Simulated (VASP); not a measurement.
Output of a VASP run:

OSZICAR:
```
       N       E                     dE             d eps       ncg     rms          rms(c)
DAV:   1     0.302883535449E+03    0.30288E+03   -0.16089E+04  9738   0.151E+03
DAV:   2    -0.142867994414E+02   -0.31717E+03   -0.31410E+03 10723   0.443E+02
DAV:   3    -0.220871860998E+02   -0.78004E+01   -0.75833E+01 11742   0.799E+01
DAV:   4    -0.221659052704E+02   -0.78719E-01   -0.78088E-01 10662   0.773E+00
DAV:   5    -0.221666917605E+02   -0.78649E-03   -0.78632E-03 10792   0.711E-01    0.231E+01
DAV:   6    -0.208526939037E+02    0.13140E+01   -0.32671E+00 10262   0.178E+01    0.700E+00
DAV:   7    -0.207061807140E+02    0.14651E+00   -0.58764E-01 11142   0.682E+00    0.848E-01
DAV:   8    -0.206973798806E+02    0.88008E-02   -0.10297E-02  9971   0.111E+00    0.299E-01
DAV:   9    -0.206972906362E+02    0.89244E-04   -0.61291E-04 11341   0.220E-01    0.219E-02
DAV:  10    -0.206972869888E+02    0.36474E-05   -0.17071E-05 10334   0.353E-02    0.943E-03
DAV:  11    -0.206972860296E+02    0.95922E-06   -0.73932E-07 10319   0.950E-03    0.109E-03
DAV:  12    -0.206972855621E+02    0.46750E-06   -0.55286E-08  5108   0.192E-03    0.234E-04
DAV:  13    -0.206972855455E+02    0.16583E-07   -0.10818E-08  4917   0.796E-04
   1 F= -.20697286E+02 E0= -.20696916E+02  d E =-.206973E+02
       N       E                     dE             d eps       ncg     rms          rms(c)
DAV:   1    -0.206972156991E+02    0.69863E-04   -0.11658E-01 12354   0.543E+00    0.359E-02
DAV:   2    -0.206975003002E+02   -0.28460E-03   -0.30805E-03  9713   0.563E-01    0.178E-02
DAV:   3    -0.206974983799E+02    0.19202E-05   -0.24487E-05 12049   0.545E-02    0.886E-03
DAV:   4    -0.206974976349E+02    0.74498E-06   -0.21395E-06 11059   0.219E-02    0.218E-03
DAV:   5    -0.206974976550E+02   -0.20096E-07   -0.10738E-07  6578   0.401E-03
   2 F= -.20697498E+02 E0= -.20697159E+02  d E =-.212110E-03
       N       E                     dE             d eps       ncg     rms          rms(c)
DAV:   1    -0.206960866398E+02    0.14110E-02   -0.68791E-01 12351   0.132E+01    0.864E-02
DAV:   2    -0.206977704365E+02   -0.16838E-02   -0.18218E-02  9711   0.137E+00    0.433E-02
DAV:   3    -0.206977586488E+02    0.11788E-04   -0.14508E-04 12066   0.133E-01    0.216E-02
DAV:   4    -0.206977539867E+02    0.46621E-05   -0.12845E-05 11071   0.540E-02    0.543E-03
DAV:   5    -0.206977540835E+02   -0.96817E-07   -0.68360E-07  9944   0.975E-03
   3 F= -.20697754E+02 E0= -.20697502E+02  d E =-.468538E-03
```

File OUTCAR:
```
------------------------ aborting loop because EDIFF is reached ----------------------------------------
  FORCE on cell =-STRESS in cart. coord.  units (eV):
  Direction    XX          YY          ZZ          XY          YZ          ZX
  --------------------------------------------------------------------------------------
  Total       -0.6146839     -0.3167390     -0.2116313      0.0000000     -0.0000000      0.0000000
  in kB      -33.9822039    -17.5106061    -11.6998317      0.0000000     -0.0000000      0.0000000
  external PRESSURE =     -21.0642139 kB  Pullay stress =       0.0000000 kB
  volume of cell :       28.98
      direct lattice vectors                 reciprocal lattice vectors
     1.386186714 -2.377174472  0.000000000     0.360701769 -0.210333741  0.000000000
     1.386186714  2.377174472  0.000000000     0.360701769  0.210333741  0.000000000
     0.000000000  0.000000000  4.397421609     0.000000000  0.000000000  0.227405987
 POSITION                                       TOTAL-FORCE (eV/Angst)
 -----------------------------------------------------------------------------------
      1.38619      0.80064      1.09936         0.000000      0.004190      0.000000
      1.38619     -0.80064      3.29807         0.000000     -0.004190     -0.000000
 -----------------------------------------------------------------------------------
    total drift:                                0.000000      0.000000      0.000000
  FREE ENERGIE OF THE ION-ELECTRON SYSTEM (eV)
  ---------------------------------------------------
  free  energy   TOTEN  =       -20.6977540835 eV

  energy  without entropy=      -20.6969987350  energy(sigma->0) =      -20.69750230

 reached required accuracy - stopping structural energy minimisation
```
(Selected blocks of OUTCAR.)

POSCAR:
```
Tc
1
    1.3861867140    -2.3771744724     0.0000000000
    1.3861867140     2.3771744724     0.0000000000
    0.0000000000     0.0000000000     4.3974216093
Tc
2
Direct
  0.3333330000   0.6666670000   0.2500000000
  0.6666670000   0.3333330000   0.7500000000
```

Task: Write an INCAR and KPOINTS that could have produced this output.

Result: Several could match; the one computed here: the input of the run itself, PBE GGA, plane waves, VASP's PBE PAW potentials (set 64).

### INCAR
```
! general
SYSTEM   =  Tc
PREC     =  Accurate
ENCUT    =  480   ! plane-wave cut-off (eV)
LREAL    =  .FALSE.
LASPH    =  .TRUE.

! electronic loop
EDIFF    =  1E-7   ! SCF stop (eV)
NELM     =  100
ALGO     =  Normal
LMAXMIX  =  4

! smearing
ISMEAR   =  1
SIGMA    =  0.1   ! width (eV)

! functional
GGA      =  PE   ! PBE

! ions
IBRION   =  2
NSW      =  30   ! most ionic steps
ISIF     =  2
EDIFFG   =  -0.01

! output
LWAVE    =  .FALSE.
LCHARG   =  .FALSE.
```

File KPOINTS:
```
kpoints
0
Gamma
14 14 8
```

POTCAR, in this order: Tc_pv (PBE.64 set). Program: vasp_std.

The compound is Tc in the hcp structure. This cell was strained or had an atom moved on purpose. Symmetry was kept, so distortions that lower it aren't found.
